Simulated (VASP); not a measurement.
A convergence study with VASP on BN (hex): one setting is varied, all else stays as given below, so the limit is that of these other settings. Each run relaxes cell and ions from the cell shown. PBE without a dispersion correction barely binds the layers, so the energy hardly changes with their spacing, and the relaxed volume depends on where each relaxation stops. The volumes are thus no good measure of convergence with the mesh, nor of the real layer spacing.

```
BN
1.0
    1.25200    -2.16853     0.00000
    1.25200     2.16853     0.00000
    0.00000     0.00000     6.66000
B N
2 2
Direct
  0.33333   0.66667   0.25000
  0.66667   0.33333   0.75000
  0.66667   0.33333   0.25000
  0.33333   0.66667   0.75000
```

All values below come from PBE GGA, VASP's PBE PAW potentials (set 64) (plane waves; VASP). The tightest run used: 700 eV cut-off, 14×14×5 Γ-centred mesh, Gaussian smearing of 0.050 eV, potentials B N.

```json
[
 {"setting": "2×2×1 mesh", "relaxed volume (Å³/atom)": "11.582", "E (eV/atom)": "-8.0402", "irreducible k-points": "2"},
 {"setting": "3×3×1 mesh", "relaxed volume (Å³/atom)": "11.479", "E (eV/atom)": "-8.7476", "irreducible k-points": "3"},
 {"setting": "4×4×1 mesh", "relaxed volume (Å³/atom)": "11.470", "E (eV/atom)": "-8.7894", "irreducible k-points": "4"},
 {"setting": "5×5×2 mesh", "relaxed volume (Å³/atom)": "10.815", "E (eV/atom)": "-8.7984", "irreducible k-points": "10"},
 {"setting": "6×6×2 mesh", "relaxed volume (Å³/atom)": "10.693", "E (eV/atom)": "-8.8021", "irreducible k-points": "14"}
]
```

Task: These are the cheaper rows. Estimate the energy at 14×14×5 mesh.

Result: 
```csv
quantity,tightest run
E (eV/atom),-8.8022
```

Left out are rungs that failed or repeat a setting and relaxations that didn't move; long series are thinned to 24 rows.

The compound is BN in the hex structure.
